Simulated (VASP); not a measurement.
A VASP calculation is set up with these files.

### KPOINTS
```
Automatic mesh
0
Gamma
7 7 7
0 0 0
```

### INCAR
```
SYSTEM = Be2C
PREC = Accurate
ENCUT = 520
EDIFF = 1E-3
NELM = 100
ALGO = Normal
LREAL = .FALSE.
LASPH = .TRUE.
ISMEAR = 0
SIGMA = 0.05
GGA = PE
LWAVE = .FALSE.
LCHARG = .FALSE.
ISIF = 3
IBRION = 2
NSW = 40
EDIFFG = -0.001
```

### POSCAR
```
Be2C
1
    0.0000000000     2.2134000000     2.2134000000
    2.2134000000     0.0000000000     2.2134000000
    2.2134000000     2.2134000000     0.0000000000
Be C
2 1
Direct
  0.2341872233   0.2658127767   0.2884024578
  0.7500000000   0.7500000000   0.7500000000
  0.0000000000   0.0000000000   0.0000000000
```

POTCAR, in this order: Be C (PBE.64 set). Program: vasp_std.

Problem. One choice in this input is risky. Which, and does it do harm here?

Solution. The risk: EDIFF is too loose for the force threshold. Here it does no harm: the run (PBE GGA, plane waves, VASP's PBE PAW potentials (set 64)) converges to the same energy and pressure as with the safe setting.
### OSZICAR
```
...
       N       E                     dE             d eps       ncg     rms          rms(c)
DAV:   1    -0.174545423791E+02   -0.68381E-05   -0.38486E-04  2752   0.173E-01    0.961E-03
DAV:   2    -0.174545397917E+02    0.25874E-05   -0.12282E-05  1376   0.313E-02
   9 F= -.17454540E+02 E0= -.17454540E+02  d E =-.539021E-03
       N       E                     dE             d eps       ncg     rms          rms(c)
DAV:   1    -0.174545457591E+02   -0.33800E-05   -0.35496E-05  1392   0.570E-02    0.368E-03
DAV:   2    -0.174545456246E+02    0.13447E-06   -0.15261E-06  1376   0.139E-02
  10 F= -.17454546E+02 E0= -.17454546E+02  d E =-.544854E-03
       N       E                     dE             d eps       ncg     rms          rms(c)
DAV:   1    -0.174546113853E+02   -0.65626E-04   -0.20651E-03  2776   0.417E-01    0.319E-02
DAV:   2    -0.174545824235E+02    0.28962E-04   -0.10512E-04  2072   0.807E-02
  11 F= -.17454582E+02 E0= -.17454582E+02  d E =-.367989E-04
       N       E                     dE             d eps       ncg     rms          rms(c)
DAV:   1    -0.174545775037E+02    0.33882E-04   -0.28673E-05  1416   0.547E-02    0.605E-03
DAV:   2    -0.174545773064E+02    0.19727E-06   -0.24454E-06  1376   0.169E-02
  12 F= -.17454577E+02 E0= -.17454577E+02  d E =-.316818E-04
       N       E                     dE             d eps       ncg     rms          rms(c)
DAV:   1    -0.174545809258E+02   -0.34221E-05   -0.30510E-05  1376   0.493E-02    0.331E-03
DAV:   2    -0.174545805881E+02    0.33770E-06   -0.19480E-06  1376   0.150E-02
  13 F= -.17454581E+02 E0= -.17454581E+02  d E =-.349634E-04
       N       E                     dE             d eps       ncg     rms          rms(c)
DAV:   1    -0.174545809923E+02   -0.66522E-07   -0.80927E-07  1376   0.103E-02    0.581E-04
DAV:   2    -0.174545809549E+02    0.37385E-07   -0.53963E-08  1376   0.330E-03
  14 F= -.17454581E+02 E0= -.17454581E+02  d E =-.353303E-04
       N       E                     dE             d eps       ncg     rms          rms(c)
DAV:   1    -0.174545870531E+02   -0.60609E-05   -0.13725E-04  1432   0.112E-01    0.980E-03
DAV:   2    -0.174545841113E+02    0.29418E-05   -0.11444E-05  1376   0.342E-02
  15 F= -.17454584E+02 E0= -.17454584E+02  d E =-.315643E-05
       N       E                     dE             d eps       ncg     rms          rms(c)
DAV:   1    -0.174545833119E+02    0.37412E-05   -0.25066E-06  1376   0.153E-02    0.116E-03
DAV:   2    -0.174545831993E+02    0.11261E-06   -0.18068E-07  1376   0.601E-03
  16 F= -.17454583E+02 E0= -.17454583E+02  d E =-.224438E-05
       N       E                     dE             d eps       ncg     rms          rms(c)
DAV:   1    -0.174545832344E+02    0.77454E-07   -0.40194E-07  1376   0.597E-03    0.472E-04
DAV:   2    -0.174545832374E+02   -0.29603E-08   -0.33440E-08  1376   0.194E-03
  17 F= -.17454583E+02 E0= -.17454583E+02  d E =-.228249E-05
       N       E                     dE             d eps       ncg     rms          rms(c)
DAV:   1    -0.174545839168E+02   -0.68236E-06   -0.13161E-05  1376   0.354E-02    0.348E-03
DAV:   2    -0.174545837114E+02    0.20540E-06   -0.13805E-06  1376   0.120E-02
  18 F= -.17454584E+02 E0= -.17454584E+02  d E =-.474002E-06
```

The compound is Be2C in the antifluorite structure. In the starting cell atoms are displaced from their ideal sites.
